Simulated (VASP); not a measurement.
Method: LDA (Ceperley-Alder, Perdew-Zunger), VASP's LDA PAW potentials (set 64) (plane waves; VASP 6.6.1).

Input for VASP

**POSCAR**
```
K2Se
1
    0.0000000000     3.7344114883     3.7344114883
    3.7344114883    -0.0000000000     3.7344114883
    3.7344114883     3.7344114883     0.0000000000
K Se
2 1
Direct
  0.2500000000   0.2500000000   0.2500000000
  0.7500000000   0.7500000000   0.7500000000
  1.0000000000   1.0000000000   0.0000000000
```

INCAR:
```
SYSTEM = K2Se
PREC = Accurate
ENCUT = 400
EDIFF = 1E-7
NELM = 100
ALGO = Normal
LREAL = .FALSE.
LASPH = .TRUE.
ISMEAR = -5
LMAXMIX = 4
LWAVE = .FALSE.
LCHARG = .TRUE.
LORBIT = 11
NEDOS = 601
ISIF = 2
LEFG = .TRUE.
```

**KPOINTS**
```
Regular mesh
0
Gamma
6 6 6
0 0 0
```

POTCAR, in this order: K_sv Se (LDA.64 set). Program: vasp_std.

The run wrote:

File OUTCAR:
```
 ion  position               nearest neighbor table
   1  0.250  0.250  0.250-   3 3.23   3 3.23   3 3.23   3 3.23   2 3.73   2 3.73   2 3.73   2 3.73
                             2 3.73   2 3.73
   2  0.750  0.750  0.750-   3 3.23   3 3.23   3 3.23   3 3.23   1 3.73   1 3.73   1 3.73   1 3.73
                             1 3.73   1 3.73
   3  0.000  0.000  0.000-   2 3.23   2 3.23   2 3.23   1 3.23   1 3.23   1 3.23   2 3.23   1 3.23
  LATTYP: Found a face centered cubic cell.
 ALAT       =     7.4688229766
 Subroutine PRICEL returns:
 Original cell was already a primitive cell.
 Subroutine GETGRP returns: Found 48 space group operations
The static configuration has the point symmetry O_h .
The dynamic configuration has the point symmetry O_h .
 Subroutine INISYM returns: Found 48 space group operations
 Subroutine IBZKPT returns following result:
 Found     16 irreducible k-points:

 Following reciprocal coordinates:
            Coordinates               Weight
  0.000000  0.000000  0.000000      1.000000
  0.166667  0.000000  0.000000      8.000000
  0.333333  0.000000  0.000000      8.000000
  0.500000  0.000000  0.000000      4.000000
  0.166667  0.166667  0.000000      6.000000
  0.333333  0.166667  0.000000     24.000000
  0.500000  0.166667  0.000000     24.000000
 -0.333333  0.166667  0.000000     24.000000
 -0.166667  0.166667  0.000000     12.000000
  0.333333  0.333333  0.000000      6.000000
  0.500000  0.333333  0.000000     24.000000
 -0.333333  0.333333  0.000000     12.000000
  0.500000  0.500000  0.000000      3.000000
  0.500000  0.333333  0.166667     24.000000
 -0.333333  0.333333  0.166667     24.000000
 -0.333333  0.500000  0.166667     12.000000
   k-points           NKPTS =     16   k-points in BZ     NKDIM =     16   number of bands    NBANDS=     16
   number of dos      NEDOS =    601   number of ions     NIONS =      3
   total plane-waves  NPLWV =  46656
   dimension x,y,z NGX =    36 NGY =   36 NGZ =   36
   dimension x,y,z NGXF=    72 NGYF=   72 NGZF=   72
...
```

### OSZICAR
```
       N       E                     dE             d eps       ncg     rms          rms(c)
DAV:   1     0.137937303767E+03    0.13794E+03   -0.99030E+03   512   0.107E+03
DAV:   2    -0.110473101947E+00   -0.13805E+03   -0.13696E+03   560   0.328E+02
DAV:   3    -0.107379042767E+02   -0.10627E+02   -0.10611E+02  1008   0.679E+01
DAV:   4    -0.109449066153E+02   -0.20700E+00   -0.20695E+00   696   0.907E+00
DAV:   5    -0.109539295340E+02   -0.90229E-02   -0.90229E-02   864   0.117E+00    0.567E+00
DAV:   6    -0.100132790855E+02    0.94065E+00   -0.24947E+00   576   0.703E+00    0.455E+00
DAV:   7    -0.991030343215E+01    0.10298E+00   -0.95447E-01   664   0.361E+00    0.318E+00
DAV:   8    -0.992386579458E+01   -0.13562E-01   -0.31836E-01   576   0.276E+00    0.142E+00
DAV:   9    -0.990303368463E+01    0.20832E-01   -0.98686E-02   608   0.121E+00    0.344E-01
DAV:  10    -0.990402482757E+01   -0.99114E-03   -0.86355E-03   712   0.436E-01    0.101E-01
DAV:  11    -0.990406136504E+01   -0.36537E-04   -0.16336E-04   696   0.684E-02    0.103E-01
DAV:  12    -0.990405737614E+01    0.39889E-05   -0.74553E-05   632   0.757E-02    0.151E-02
DAV:  13    -0.990404507563E+01    0.12301E-04   -0.11702E-04   776   0.335E-02    0.121E-02
DAV:  14    -0.990404580216E+01   -0.72653E-06   -0.98097E-06   696   0.186E-02    0.530E-03
DAV:  15    -0.990404572645E+01    0.75713E-07   -0.31408E-07   584   0.485E-03
   1 F= -.99040457E+01 E0= -.99040457E+01  d E =0.000000E+00
```

OUTCAR:
```
------------------------ aborting loop because EDIFF is reached ----------------------------------------
  FORCE on cell =-STRESS in cart. coord.  units (eV):
  Direction    XX          YY          ZZ          XY          YZ          ZX
  --------------------------------------------------------------------------------------
  Total       -0.0267143     -0.0267143     -0.0267143     -0.0000000     -0.0000000     -0.0000000
  in kB       -0.4109210     -0.4109210     -0.4109210     -0.0000000     -0.0000000     -0.0000000
  external PRESSURE =      -0.4109210 kB  Pullay stress =       0.0000000 kB
  volume of cell :      104.16
      direct lattice vectors                 reciprocal lattice vectors
     0.000000000  3.734411488  3.734411488    -0.133889905  0.133889905  0.133889905
     3.734411488  0.000000000  3.734411488     0.133889905 -0.133889905  0.133889905
     3.734411488  3.734411488  0.000000000     0.133889905  0.133889905 -0.133889905
  FREE ENERGIE OF THE ION-ELECTRON SYSTEM (eV)
  ---------------------------------------------------
  free  energy   TOTEN  =        -9.9040457264 eV

  energy  without entropy=       -9.9040457264  energy(sigma->0) =       -9.90404573

 total charge

# of ion       s       p       d       tot
------------------------------------------
    1        1.967   5.558   0.040   7.565
    2        1.967   5.558   0.040   7.565
    3        1.437   2.425   0.001   3.863
--------------------------------------------------
tot          5.372  13.542   0.080  18.994
```
(Selected blocks of OUTCAR.)

The structure comes from a computed database's K2Se entry (Fm-3m); how it stands against other phases isn't given here. It was relaxed first, which changed the volume by -8 %.
